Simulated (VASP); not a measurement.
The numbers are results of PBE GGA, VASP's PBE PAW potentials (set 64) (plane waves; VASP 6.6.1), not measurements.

VASP input:

### POSCAR
```
PtSb2
1
    6.5503817746    -0.0000000000     0.0000000000
   -0.0000000000     6.5503817746     0.0000000000
    0.0000000000     0.0000000000     6.5503817746
Sb Pt
8 4
Direct
  0.6251897868   0.8748102132   0.1251897868
  0.1251897868   0.6251897868   0.8748102132
  0.6251897868   0.6251897868   0.6251897868
  0.3748102132   0.3748102132   0.3748102132
  0.8748102132   0.1251897868   0.6251897868
  0.8748102132   0.3748102132   0.1251897868
  0.1251897868   0.8748102132   0.3748102132
  0.3748102132   0.1251897868   0.8748102132
  0.0000000000   0.5000000000   0.5000000000
  0.5000000000   0.0000000000   0.5000000000
  0.0000000000   0.0000000000   0.0000000000
  0.5000000000   0.5000000000   0.0000000000
```

### KPOINTS
```
k-points along high-symmetry lines
12
Line-mode
Reciprocal
  0.000000   0.000000   0.000000 ! GAMMA
  0.000000   0.500000   0.000000 ! X

  0.000000   0.500000   0.000000 ! X
  0.500000   0.500000   0.000000 ! M

  0.500000   0.500000   0.000000 ! M
  0.000000   0.000000   0.000000 ! GAMMA

  0.000000   0.000000   0.000000 ! GAMMA
  0.500000   0.500000   0.500000 ! R

  0.500000   0.500000   0.500000 ! R
  0.000000   0.500000   0.000000 ! X

  0.500000   0.500000   0.500000 ! R
  0.500000   0.500000   0.000000 ! M

  0.500000   0.500000   0.000000 ! M
  0.500000   0.000000   0.000000 ! X_1
```

INCAR:
```
ALGO = Normal
EDIFF = 1E-7
ENCUT = 400
GGA = PE
ICHARG = 11
ISMEAR = 0
LASPH = .TRUE.
LCHARG = .FALSE.
LMAXMIX = 6
LORBIT = 11
LREAL = .FALSE.
LWAVE = .FALSE.
NELM = 100
PREC = Accurate
SIGMA = 0.05
SYSTEM = PtSb2
```

POTCAR, in this order: Sb Pt (PBE.64 set). Program: vasp_std. Read from the step before: CHGCAR.

Output of the run:

### OSZICAR
```
       N       E                     dE             d eps       ncg     rms          rms(c)
DAV:   1     0.440055511271E+03    0.44006E+03   -0.26639E+04  8064   0.114E+03
DAV:   2    -0.319583026964E+02   -0.47201E+03   -0.45265E+03  9432   0.232E+02
DAV:   3    -0.619099786394E+02   -0.29952E+02   -0.28856E+02  9832   0.620E+01
DAV:   4    -0.626619098966E+02   -0.75193E+00   -0.74443E+00  9448   0.998E+00
DAV:   5    -0.626850609711E+02   -0.23151E-01   -0.23128E-01  9880   0.177E+00
DAV:   6    -0.626858714529E+02   -0.81048E-03   -0.81035E-03  9960   0.304E-01
DAV:   7    -0.626858947369E+02   -0.23284E-04   -0.23282E-04 10152   0.502E-02
DAV:   8    -0.626858954016E+02   -0.66470E-06   -0.66474E-06  9400   0.779E-03
DAV:   9    -0.626858954362E+02   -0.34638E-07   -0.33923E-07  6880   0.153E-03
   1 F= -.62685895E+02 E0= -.62683459E+02  d E =-.487232E-02
```

File OUTCAR:
```
 val. band max:        8.4569367175   @ k =   0.0000   0.3182   0.0000

 cond. band min:       8.4598443745   @ k =   0.4091   0.4091   0.0000



 k-point     1 :       0.0000    0.0000    0.0000
  band No.  band energies     occupation
      1      -3.7500      2.00000
      2      -1.6068      2.00000
      3      -1.6068      2.00000
      4      -1.6068      2.00000
      5      -0.2014      2.00000
      6      -0.2014      2.00000
      7      -0.2014      2.00000
      8       1.2948      2.00000
      9       2.9371      2.00000
     10       2.9371      2.00000
     11       2.9371      2.00000
     12       3.5694      2.00000
     13       3.5694      2.00000
     14       3.5694      2.00000
     15       4.0552      2.00000
     16       4.0552      2.00000
     17       4.3144      2.00000
     18       4.3144      2.00000
     19       4.3144      2.00000
     20       4.8985      2.00000
     21       4.8985      2.00000
     22       4.8985      2.00000
     23       5.1723      2.00000
     24       5.1723      2.00000
     25       5.1723      2.00000
     26       5.3029      2.00000
     27       5.3029      2.00000
     28       5.4110      2.00000
     29       5.4110      2.00000
     30       5.4110      2.00000
     31       5.4350      2.00000
     32       5.5272      2.00000
     33       5.5272      2.00000
     34       6.3529      2.00000
     35       6.3529      2.00000
     36       6.3529      2.00000
     37       6.9057      2.00000
     38       8.1530      2.00000
     39       8.1530      2.00000
     40       8.1530      2.00000
     41       8.5637      0.00262
     42       8.5637      0.00262
     43       8.5637      0.00262
     44       9.6013      0.00000
     45      11.7526      0.00000
     46      11.7526      0.00000
     47      11.7526      0.00000
     48      12.8308      0.00000

 k-point     2 :       0.0000    0.0455    0.0000
  band No.  band energies     occupation
      1      -3.7429      2.00000
...
```

The density is held fixed in this step, so its total energy and stress have no physical meaning. Unless said otherwise, spin-orbit coupling is left out, though it shifts the bands of the heavy elements here.

The compound is PtSb2 in the pyrite structure. It was relaxed first, which changed the volume by +5 %.
